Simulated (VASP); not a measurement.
# Zn3Sb2 (P1) in VASP: single point with r2SCAN

Aim: the single point of Zn3Sb2 with r2SCAN.

Program: VASP 6.6.1. These are calculated values, not measurements. Logs are shortened: lines on timing, memory, paths and dates and some standing lists are left out, and cuts for length are marked.

**1. The structure**

The typed cell holds 5 atoms: a = 4.631 Å, b = 4.632 Å, c = 7.322 Å, α = 89.99°, β = 89.99°, γ = 120.01°.

The cell was built by a generator and needn't be a form met in nature.

**2. Single point, r2SCAN**

File POSCAR:

```
Zn3Sb2
1.0
    4.6312613400     -0.0007807200      0.0002700200
   -2.3163062200      4.0112407600      0.0004631700
    0.0004267700      0.0010922000      7.3218253900
Zn Sb
3 2
Direct
    0.3584000000      0.7057320000      0.6393130000
    0.6747370000      0.3319170000      0.3849940000
    0.9949570000      0.0121130000      0.0168440000
    0.2987780000      0.6621980000      0.2238450000
    0.6649420000      0.3496100000      0.7654330000
```

File INCAR.step1:

```
  ALGO = Normal
  EDIFF = 1E-4
  ENCUT = 520
  GGA = PE
  ISMEAR = -1
  LASPH = True
  LCHARG = False
  LREAL = False
  LWAVE = True
  NBANDS = 31
  NELM = 100
  PREC = Accurate
  SIGMA = 0.1
```

File INCAR.step2:

```
  ALGO = Normal
  EDIFF = 1E-6
  ENCUT = 520
  ISIF = 2
  ISMEAR = -1
  ISTART = 1
  LASPH = True
  LCHARG = False
  LMIXTAU = True
  LREAL = False
  LWAVE = False
  METAGGA = R2SCAN
  NBANDS = 31
  NELM = 100
  PREC = Accurate
  SIGMA = 0.1
```

File KPOINTS:

```
Automatic mesh
0
Gamma
  5 5 3
  0 0 0.5
```

Potentials or basis: VASP PAW PBE potentials, release 64 (Zn, Sb).

Command:

```bash
$ cat potpaw_PBE.64/Zn/POTCAR potpaw_PBE.64/Sb/POTCAR > POTCAR
$ cp INCAR.step1 INCAR
$ mpirun -np 1 vasp_std > vasp.out
$ cp INCAR.step2 INCAR
$ mpirun -np 1 vasp_std > vasp.out
```

OUTCAR:

```text
EDIFF = 1E-6
   ENCUT = 520
   ISIF = 2
   ISMEAR = -1
   ISTART = 1
   LASPH = True
   LREAL = False
   METAGGA = R2SCAN
   NELM = 100
   PREC = Accurate

 ion  position               nearest neighbor table
   1  0.358  0.706  0.639-   5 2.74   5 2.82   5 2.93   4 3.05
   2  0.675  0.332  0.385-   4 2.77   5 2.79   4 2.94   4 3.07
   3  0.995  0.012  0.017-   4 3.02   4 3.03   4 3.18   5 3.23   5 3.25   5 3.26
   4  0.299  0.662  0.224-   2 2.77   2 2.94   3 3.02   3 3.03   1 3.05   2 3.07   3 3.18
   5  0.665  0.350  0.765-   1 2.74   2 2.79   1 2.82   1 2.93   3 3.23   3 3.25   3 3.26

  LATTYP: Found a triclinic cell.
 ALAT       =     4.6306379126
 B/A-ratio  =     2.3455112928
 C/A-ratio  =     1.0002918892
 COS(alpha) =     0.0000200559
 COS(beta)  =     0.5000113279
 COS(gamma) =     0.6396658295

  Lattice vectors:

 A1 = (  -2.3149551200,  -4.0104600400,  -0.0007331900)
 A2 = (  -6.9466432300,  -4.0107715200,  -7.3228286000)
 A3 = (   2.3163062200,  -4.0112407600,  -0.0004631700)

Analysis of symmetry for initial positions (statically):
=====================================================================
 Subroutine PRICEL returns:
 Original cell was already a primitive cell.

 Routine SETGRP: Setting up the symmetry group for a
 triclinic supercell.

 Subroutine GETGRP returns: Found  1 space group operations
 (whereof  1 operations were pure point group operations)
 out of a pool of  2 trial point group operations.

The static configuration has the point symmetry C_1 .

Analysis of symmetry for dynamics (positions and initial velocities):
=====================================================================
 Subroutine PRICEL returns:
 Original cell was already a primitive cell.

 Routine SETGRP: Setting up the symmetry group for a
 triclinic supercell.

 Subroutine GETGRP returns: Found  1 space group operations
 (whereof  1 operations were pure point group operations)
 out of a pool of  2 trial point group operations.

The dynamic configuration has the point symmetry C_1 .

 Subroutine INISYM returns: Found  1 space group operations
 (whereof  1 operations are pure point group operations),
 and found     1 'primitive' translations

----------------------------------------------------------------------------------------

                                     Primitive cell

  volume of cell :     136.0051

  direct lattice vectors                    reciprocal lattice vectors
     4.631261340 -0.000780720  0.000270020     0.215944921  0.124698219 -0.000031188
[... 91 lines left out ...]
   NELM   =    100;   NELMIN=  2; NELMDL=  0     # of ELM steps
   EDIFF  = 0.1E-05   stopping-criterion for ELM
   LREAL  =      F    real-space projection
   EDIFFG = 0.1E-04   stopping-criterion for IOM
   NSW    =      0    number of steps for IOM
   IBRION =     -1    ionic relax: 0-MD 1-quasi-New 2-CG
   NFREE  =      0    steps in history (QN), initial steepest desc. (CG)
   ISIF   =      2    stress and relaxation
   ISYM   =      2    0-nonsym 1-usesym 2-fastsym
   POTIM  = 0.5000    time-step for ionic-motion
   TEBEG  =    0.0;   TEEND  =   0.0 temperature during run
   PSTRESS=    0.0 pullay stress
   NELECT =      46.0000    total number of electrons
   NUPDOWN=      -1.0000    fix difference up-down
   EMIN   =  10.00;   EMAX   =-10.00  energy-range for DOS
   EFERMI =   0.00;   METHOD = LEGACY
   ISMEAR =    -1;   SIGMA  =   0.10  broadening in eV -4-tet -1-fermi 0-gaus
   EFERMI_NEDOS =   21; number of points for ismear=-14 and -15
   IALGO  =     38    algorithm
   IMIX   =      4    mixing-type and parameters
     AMIX     =   0.40;   BMIX     =  1.00
     AMIX_MAG =   1.60;   BMIX_MAG =  1.00
  volume/ion in A,a.u.               =      27.20       183.56
  Fermi-wavevector in a.u.,A,eV,Ry     =   1.140624  2.155466 17.701486  1.301023
  Thomas-Fermi vector in A             =   2.277325
   LORBIT       =      0    0 simple, 1 ext, 2 COOP (PROOUT), +10 PAW based schemes
   METAGGA = R2SCAN    functional components
   LHFCALC =     F    Hartree Fock is set to
   AEXX    =    0.0000 exact exchange contribution
   IVDW    =     0    specifies the selected vdW correction
   LEPSILON=     F    determine dielectric tensor
   LRPA    =     F    only Hartree local field effects (RPA)
 non-spin polarized calculation
  energy-cutoff  :      520.00
  volume of cell :      136.01
 maximum number of plane-waves:      3684
   NGX = 17   NGY = 17   NGZ = 27

 number of electron      46.0000010 magnetization

 Free energy of the ion-electron system (eV)
  ---------------------------------------------------
  ext. energy  EPLUGINS =         0.00000000
  ---------------------------------------------------
  free energy    TOTEN  =       -77.13348647 eV

  energy without entropy =      -77.06185048  energy(sigma->0) =      -77.09766848

 E-fermi :   2.8405     XC(G=0):  -9.7826

 val. band max:        2.7719839158   @ k =  -0.2000   0.2000   0.1667
 cond. band min:       2.8618997145   @ k =  -0.4000   0.4000   0.1667
 fundamental gap:      0.0899157987
 Fermi energy:         2.8404599858

 k-point     1 :      -0.0000    0.0000    0.1667
  band No.  band energies     occupation
      1      -7.6883      2.00000
      2      -6.6499      2.00000
      3      -4.5272      2.00000
      4      -4.5193      2.00000
      5      -4.4957      2.00000
      6      -4.4784      2.00000
[... 805 lines left out ...]
     30       9.1477      0.00000
     31       9.5679      0.00000

 [... further k-points ...]
[... 5 lines left out ...]
  --------------------------------------------------------------------------------------
  -------------------------------------------------------------------------------------
  Total       -6.4998645     -6.1972863     -4.0998297      0.0993263      0.1506135     -0.3879195
  in kB      -76.5702013    -73.0057467    -48.2971280      1.1700915      1.7742689     -4.5697994
  external PRESSURE =     -65.9576920 kB  Pullay stress =       0.0000000 kB

 VOLUME and BASIS-vectors are now :
 -----------------------------------------------------------------------------
  energy-cutoff  :      520.00
  volume of cell :      136.01
      direct lattice vectors                 reciprocal lattice vectors
     4.631261340 -0.000780720  0.000270020     0.215944921  0.124698219 -0.000031188
    -2.316306220  4.011240760  0.000463170     0.000042032  0.249323697 -0.000037194
     0.000426770  0.001092200  7.321825390    -0.000007966 -0.000020371  0.136577967

 POSITION                                       TOTAL-FORCE (eV/Angst)
 -----------------------------------------------------------------------------------
      0.02543      2.83128      4.68136        -0.116083     -0.214293     -0.171118
      2.35623      1.33129      2.81919        -0.083157     -0.028369      0.041107
      4.57986      0.04783      0.12360         0.107107      0.034439      0.186023
     -0.15004      2.65625      1.63934        -0.013828      0.043604      0.133937
      2.27004      1.40269      5.60471         0.105961      0.164619     -0.189949
 -----------------------------------------------------------------------------------
    total drift:                                0.036052      0.010550     -0.007213

  FREE ENERGIE OF THE ION-ELECTRON SYSTEM (eV)
  ---------------------------------------------------
  free  energy   TOTEN  =       -77.1334864718 eV

  energy  without entropy=      -77.0618504816  energy(sigma->0) =      -77.09766848
```

OUTCAR.step1:

```text
EDIFF = 1E-4
   ENCUT = 520
   GGA = PE
   ISMEAR = -1
   LASPH = True
   LREAL = False
[... 1052 lines left out ...]
      4.57986      0.04783      0.12360         0.064591      0.015436      0.143461
     -0.15004      2.65625      1.63934         0.064065      0.061221     -0.004829
      2.27004      1.40269      5.60471         0.120300      0.187074      0.047299
 -----------------------------------------------------------------------------------
    total drift:                               -0.002433     -0.000651      0.001659

  FREE ENERGIE OF THE ION-ELECTRON SYSTEM (eV)
  ---------------------------------------------------
  free  energy   TOTEN  =       -10.8369844427 eV

  energy  without entropy=      -10.7559596331  energy(sigma->0) =      -10.79647204
```

Wall time 5.1 min (1 thread of Intel Xeon 6975P-C (Granite Rapids), shared host); peak memory 0.34 GiB.

What came out:

| Item | Value |
| --- | --- |
| Free energy | -77.1335 eV |
| Pressure | -6.6 GPa |
| Largest force | 0.298 eV/Å |
| Band gap on the k mesh | none (metal or under the smearing width) |

Forces in eV/Å, atoms in the order of the input:
```
Zn  -0.116 -0.214 -0.171
Zn  -0.083 -0.028  0.041
Zn   0.107  0.034  0.186
Sb  -0.014  0.044  0.134
Sb   0.106  0.165 -0.190
```

Caveat: the PAW data sets were made with another functional, which shifts forces and pressure a little. Spin-orbit coupling is left out, which matters for the levels of Sb.
